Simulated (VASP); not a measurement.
Level of theory: PBE GGA, VASP's PBE PAW potentials (set 64) (plane waves; VASP 6.6.1).

VASP ran on this input.

POSCAR:
```
Ni3Al
1
    3.6414000000     0.0000000000     0.0000000000
    0.0000000000     3.6414000000     0.0000000000
    0.0000000000     0.0000000000     3.6414000000
Al Ni
1 3
Direct
  0.0000000000   0.0000000000   0.0000000000
  0.0000000000   0.5000000000   0.5000000000
  0.5000000000   0.0000000000   0.5000000000
  0.5000000000   0.5000000000   0.0000000000
```

### KPOINTS
```
Automatic
0
gamma
 8 8 8
0 0 0
```

INCAR:
```
! general
SYSTEM =Ni3Al
PREC   =Accurate
ENCUT  =400
LREAL  =.FALSE.
LASPH  =.TRUE.

! electronic loop
EDIFF  =1E-6
NELM   =100
ALGO   =Normal
LMAXMIX=4

! smearing
ISMEAR =1
SIGMA  =0.1

! functional
GGA    =PE

! spin
ISPIN  =2
MAGMOM =0.0 0.1 0.1 0.1

! ions
ISIF   =2

! output
LWAVE  =.FALSE.
LCHARG =.FALSE.
LORBIT =10
```

POTCAR, in this order: Al Ni (PBE.64 set). Program: vasp_std.

Output

### OSZICAR
```
       N       E                     dE             d eps       ncg     rms          rms(c)
DAV:   1     0.168132163406E+03    0.16813E+03   -0.12284E+04  2824   0.168E+03
DAV:   2    -0.166988653328E+02   -0.18483E+03   -0.17832E+03  2804   0.337E+02
DAV:   3    -0.256157072798E+02   -0.89168E+01   -0.80927E+01  3064   0.970E+01
DAV:   4    -0.258611727236E+02   -0.24547E+00   -0.24162E+00  3236   0.148E+01
DAV:   5    -0.258685769030E+02   -0.74042E-02   -0.74015E-02  3280   0.238E+00    0.187E+01
DAV:   6    -0.277643913362E+02   -0.18958E+01   -0.79889E+01  3228   0.143E+02    0.227E+01
DAV:   7    -0.218004059330E+02    0.59640E+01   -0.23510E+01  3128   0.771E+01    0.193E+00
DAV:   8    -0.218072881672E+02   -0.68822E-02   -0.54864E-01  2980   0.587E+00    0.144E+00
DAV:   9    -0.217894632966E+02    0.17825E-01   -0.55053E-02  3680   0.329E+00    0.924E-01
DAV:  10    -0.217869870272E+02    0.24763E-02   -0.27394E-03  3204   0.798E-01    0.878E-01
DAV:  11    -0.217828425996E+02    0.41444E-02   -0.15994E-03  3632   0.638E-01    0.647E-01
DAV:  12    -0.217821071079E+02    0.73549E-03   -0.14377E-03  2924   0.469E-01    0.599E-01
DAV:  13    -0.217785187517E+02    0.35884E-02   -0.60072E-03  3400   0.130E+00    0.204E-01
DAV:  14    -0.217802312382E+02   -0.17125E-02   -0.95798E-04  2908   0.483E-01    0.903E-02
DAV:  15    -0.217801822454E+02    0.48993E-04   -0.16079E-04  3504   0.209E-01    0.251E-02
DAV:  16    -0.217802140204E+02   -0.31775E-04   -0.20942E-05  2924   0.585E-02    0.183E-02
DAV:  17    -0.217802131175E+02    0.90291E-06   -0.11289E-05  3088   0.597E-02    0.117E-02
DAV:  18    -0.217802136144E+02   -0.49690E-06   -0.46278E-06  2476   0.371E-02
   1 F= -.21780214E+02 E0= -.21779152E+02  d E =-.318350E-02  mag=    -0.0005
```

**OUTCAR**
```
------------------------ aborting loop because EDIFF is reached ----------------------------------------
  FORCE on cell =-STRESS in cart. coord.  units (eV):
  Direction    XX          YY          ZZ          XY          YZ          ZX
  --------------------------------------------------------------------------------------
  Total       -3.1092434     -3.1092434     -3.1092434      0.0000000     -0.0000000     -0.0000000
  in kB     -103.1715940   -103.1715940   -103.1715940      0.0000000     -0.0000000     -0.0000000
  external PRESSURE =    -103.1715940 kB  Pullay stress =       0.0000000 kB
  volume of cell :       48.28
      direct lattice vectors                 reciprocal lattice vectors
     3.641400000  0.000000000  0.000000000     0.274619652  0.000000000  0.000000000
     0.000000000  3.641400000  0.000000000     0.000000000  0.274619652  0.000000000
     0.000000000  0.000000000  3.641400000     0.000000000  0.000000000  0.274619652
 POSITION                                       TOTAL-FORCE (eV/Angst)
 -----------------------------------------------------------------------------------
      0.00000      0.00000      0.00000         0.000000      0.000000      0.000000
      0.00000      1.82070      1.82070         0.000000      0.000000      0.000000
      1.82070      0.00000      1.82070         0.000000      0.000000      0.000000
      1.82070      1.82070      0.00000         0.000000      0.000000      0.000000
 -----------------------------------------------------------------------------------
    total drift:                                0.000000     -0.000000     -0.000000
  FREE ENERGIE OF THE ION-ELECTRON SYSTEM (eV)
  ---------------------------------------------------
  free  energy   TOTEN  =       -21.7802136144 eV

  energy  without entropy=      -21.7770301128  energy(sigma->0) =      -21.77915245

 total charge

# of ion       s       p       d       tot
------------------------------------------
    1        0.401   0.366   0.000   0.767
    2        0.465   0.456   8.354   9.275
    3        0.465   0.456   8.354   9.275
    4        0.465   0.456   8.354   9.275
--------------------------------------------------
tot          1.796   1.735  25.062  28.592

 magnetization (x)

# of ion       s       p       d       tot
------------------------------------------
    1        0.000  -0.000   0.000  -0.000
    2       -0.000  -0.000   0.001   0.001
    3       -0.000  -0.000   0.001   0.001
    4       -0.000  -0.000   0.001   0.001
--------------------------------------------------
tot         -0.000  -0.000   0.003   0.003
```
(Selected blocks of OUTCAR.)

OUTCAR:
```
 val. band max:        8.5726750380   @ k =   0.3750   0.3750   0.3750

 cond. band min:       8.6072552077   @ k =   0.2500   0.2500   0.2500


 Fermi energy:         8.5763898039

 spin component 1

 k-point     1 :       0.0000    0.0000    0.0000
  band No.  band energies     occupation
      1      -0.8956      1.00000
      2       4.7403      1.00000
      3       5.4065      1.00000
      4       5.4065      1.00000
      5       5.7830      1.00000
      6       5.7830      1.00000
      7       5.7830      1.00000
      8       7.4847      1.00000
      9       7.4847      1.00000
     10       7.4847      1.00000
     11       8.1901      1.00000
     12       8.1901      1.00000
     13       8.5180      0.91285
     14       8.7358     -0.02332
     15       8.7358     -0.02332
     16       8.7358     -0.02332
     17       9.4695     -0.00000
     18       9.4695     -0.00000
     19       9.4695     -0.00000
     20      14.8578      0.00000

 k-point     2 :       0.1250    0.0000    0.0000
  band No.  band energies     occupation
      1      -0.7146      1.00000
      2       4.7779      1.00000
      3       5.2824      1.00000
      4       5.5177      1.00000
      5       5.8058      1.00000
      6       5.8058      1.00000
      7       5.8245      1.00000
      8       7.3855      1.00000
      9       7.3855      1.00000
     10       7.4406      1.00000
     11       8.0855      1.00000
     12       8.1915      1.00000
     13       8.3823      1.00964
     14       8.3823      1.00964
     15       8.4558      1.03540
     16       8.7360     -0.02324
     17       8.8027     -0.00312
     18      10.0641     -0.00000
     19      10.0641     -0.00000
     20      14.8593      0.00000

 k-point     3 :       0.2500    0.0000    0.0000
  band No.  band energies     occupation
      1      -0.1806      1.00000
      2       4.4182      1.00000
      3       5.1988      1.00000
...
```

The compound is Ni3Al in the L1_2 structure. The cell was not relaxed at this level and is stretched, as the negative pressure shows. From its small starting moments the run fell to a non-magnetic solution, though PBE's ground state of Ni3Al is ferromagnetic, so the energy and bands here aren't those of the ground state. The run is one of a series of settings (MAGMOM = 0.0 0.1 0.1 0.1 against the base run), some of them coarse on purpose.
